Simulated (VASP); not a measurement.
Wanted: the native input for a VASP 6.6.1 run.

* Task: single point
* Functional: PBEsol
* Potentials or basis: VASP PAW PBE potentials, release 64 (Sb, Eu, Mn_pv, F)
* Cutoff: 520 eV
* k mesh: 4 × 4 × 2, shifted
* Occupations: fermi-dirac, width 0.1 eV
* Spin: collinear spin, typed start
* Starting moments: [0.0, 0.0, 7.0, 7.0, -4.5, -4.5, 0.0, 0.0] μB
* Dipole correction: no
* Further INCAR settings: ALGO = Normal; EDIFF = 1e-07; NBANDS = 56; ISYM = 0

The structure of EuMnSbF lies in POSCAR:

```
EuMnSbF
1.0
    4.2376400000     -0.0010420000      0.0039090000
   -0.0010420000      4.2339520000      0.0022010000
    0.0085540000      0.0048160000      9.2814030000
Sb Eu Mn F
2 2 2 2
Direct
    0.0026670000      0.5290470000      0.3130550000
    0.4956330000      0.9630100000      0.6713260000
    0.5130390000      0.9961660000      0.1493330000
    0.0113230000      0.5305280000      0.8531190000
    0.9890550000      0.9685130000      0.5133230000
    0.4886650000      0.5037490000      0.5069790000
    0.4772710000      0.5190110000      0.0071070000
    0.9908740000      0.0034930000      0.0139720000
```

The cell was built by a generator and needn't be a form met in nature.

These files were run (other wordings do the same):

INCAR

```
SYSTEM = EuMnSbF
PREC     = Accurate       ! precision mode
ENCUT    = 520            ! plane-wave cutoff, eV
EDIFF    = 1E-7           ! SCF threshold, eV
ISMEAR   = -1             ! smearing method
SIGMA    = 0.1            ! smearing width, eV
LREAL    = .FALSE.        ! projectors in reciprocal space
LASPH    = .TRUE.         ! aspherical terms in the spheres
NELM     = 150            ! most SCF steps
ALGO     = Normal         ! electronic algorithm
ISIF     = 2              ! what is computed and relaxed
LWAVE    = .FALSE.        ! write WAVECAR
LCHARG   = .FALSE.        ! write CHGCAR
ISPIN    = 2              ! spin polarisation
MAGMOM   = 0 0 7 7 -4.5 -4.5 0 0 ! initial moments
LORBIT   = 11             ! projections on sites
LMAXMIX  = 6              ! l up to which the mixer works
GGA      = PS             ! functional
NBANDS   = 56             ! bands
ISYM     = 0
```

KPOINTS

```
Automatic mesh
0
Gamma
  4 4 2
  0 0.5 0.5
```

Potentials or basis: VASP PAW PBE potentials, release 64 (Sb, Eu, Mn_pv, F).

The run is started by

```sh
$ cat potpaw_PBE.64/Sb/POTCAR potpaw_PBE.64/Eu/POTCAR potpaw_PBE.64/Mn_pv/POTCAR potpaw_PBE.64/F/POTCAR > POTCAR
$ mpirun -np 1 vasp_std > vasp.out
```

It gave:

```yaml
Pressure: -2.7 GPa
Largest_force: 2.019 eV/Å
Band_gap_on_the_k_mesh: none (metal or under the smearing width)
Net_moment: 6.60 μB per cell
Site_moments: Sb +0.05, +0.04; Eu +6.50, +6.54; Mn -3.34, -3.36; F -0.02 μB
Valence_electrons_inside_the_program's_atomic_spheres: Sb 2.52, 2.59; Eu 14.67, 14.66; Mn 11.56, 11.55; F 6.08
```

Caveat: the k mesh is coarse (spacing up to 0.37 Å⁻¹), so the values aren't converged; the PAW data sets were made with another functional, which shifts forces and pressure a little; spin-orbit coupling is left out, which moves the levels of the heavy elements; without U or exact exchange the f levels are misplaced, which can close gaps and shift moments and volumes.

It took 17 min on 1 thread of AMD EPYC 9R45 96-Core Processor (Zen 5), with other jobs on the host, peak memory 0.45 GiB.
